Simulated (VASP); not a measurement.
Elastic constants (GPa) of a crystal from PBEsol GGA, VASP's PBE PAW potentials (set 64) (VASP 6.6.1):

```json
[
 {"": "xx", "xx": "550.0", "yy": "107.3", "zz": "107.3", "yz": "0.0", "xz": "0.0", "xy": "0.0"},
 {"": "yy", "xx": "107.3", "yy": "550.0", "zz": "107.3", "yz": "0.0", "xz": "0.0", "xy": "0.0"},
 {"": "zz", "xx": "107.3", "yy": "107.3", "zz": "550.0", "yz": "0.0", "xz": "0.0", "xy": "0.0"},
 {"": "yz", "xx": "0.0", "yy": "0.0", "zz": "0.0", "yz": "68.0", "xz": "0.0", "xy": "0.0"},
 {"": "xz", "xx": "0.0", "yy": "0.0", "zz": "0.0", "yz": "0.0", "xz": "68.0", "xy": "0.0"},
 {"": "xy", "xx": "0.0", "yy": "0.0", "zz": "0.0", "yz": "0.0", "xz": "0.0", "xy": "68.0"}
]
```

Task: Work out the Voigt, Reuss and Hill moduli, Young's modulus and Poisson's ratio.

Result: All eigenvalues are positive (smallest 68.0 GPa), so the crystal is elastically stable, that is, against small uniform strains; this doesn't test its phonons. K_V = (C11+C22+C33+2(C12+C13+C23))/9 = (1650.0 + 2×321.9)/9 = 254.9 GPa; G_V = (1650.0 − 321.9 + 3×204.0)/15 = 129.3 GPa. From the compliances, K_R = 254.9 GPa and G_R = 94.1 GPa. Hill: K = 254.9 GPa, G = 111.7 GPa, E = 9KG/(3K+G) = 292.4 GPa, ν = (3K−2G)/(2(3K+G)) = 0.309. K/G = 2.28, above Pugh's 1.75; universal anisotropy A^U = 1.87.

Task: With a density of 6.29 g/cm³, what are the mean sound speeds?

Result: v_l = √((K+4G/3)/ρ) = 8.01 km/s and v_t = √(G/ρ) = 4.21 km/s. The crystal is ZrO2 (space group Fm-3m), cubic: zirconia's high-temperature phase, held here in its ideal structure. In static calculations it is unstable to a zone-boundary shift of the oxygens, which elastic constants don't show.

The structure comes from a computed database's ZrO2 entry (Fm-3m); how it stands against other phases isn't given here. It was relaxed first.
